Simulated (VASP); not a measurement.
Zn$_{2}$Ge (distorted antifluorite): one PBE single-point calculation in two programs

```cif
data_structure
_symmetry_space_group_name_H-M 'P 1'
_symmetry_Int_Tables_number 1
_cell_length_a 4.1830
_cell_length_b 4.3043
_cell_length_c 4.2475
_cell_angle_alpha 56.479
_cell_angle_beta 58.228
_cell_angle_gamma 58.507
_cell_volume 51.23
loop_
_atom_site_label
_atom_site_type_symbol
_atom_site_fract_x
_atom_site_fract_y
_atom_site_fract_z
_atom_site_occupancy
Ge1 Ge 0.01070 0.99790 0.00970 1
Zn1 Zn 0.24650 0.25710 0.24170 1
Zn2 Zn 0.75130 0.75100 0.75060 1
```

Each program uses its own PAW datasets. VASP's cell holds 38 valence electrons and the unnamed code's 38. The unnamed code's stress includes a Pulay correction; VASP's doesn't.

Cutoffs: 520 eV in VASP, 420 eV in the unnamed code. k meshes: 6×6×6 and 6×6×6.

```
                                                                      VASP                            unnamed
gap between bands v and c on the k mesh  -2.41 eV (bands overlap: a metal)  -2.40 eV (bands overlap: a metal)
         least direct gap on the k mesh                            0.15 eV                            0.15 eV
                               pressure                            6.7 GPa                            6.4 GPa
                          largest force                          0.42 eV/Å                          0.41 eV/Å
```

Forces (eV/Å), VASP:

```tsv
atom	Fx	Fy	Fz
Ge	-0.060	-0.390	-0.009
Zn	-0.084	0.014	-0.100
Zn	0.144	0.375	0.109
```

unnamed code:

```tsv
atom	Fx	Fy	Fz
Ge	-0.059	-0.385	-0.008
Zn	-0.083	0.013	-0.099
Zn	0.142	0.372	0.107
```

Run time: the PBE single point behind this (3 atoms in its input) took 87 s (wall time) on one MPI rank of Intel Xeon Platinum 8488C. The command was `mpirun -np 1 vasp_std`. The host was shared with other jobs, which can slow a run.
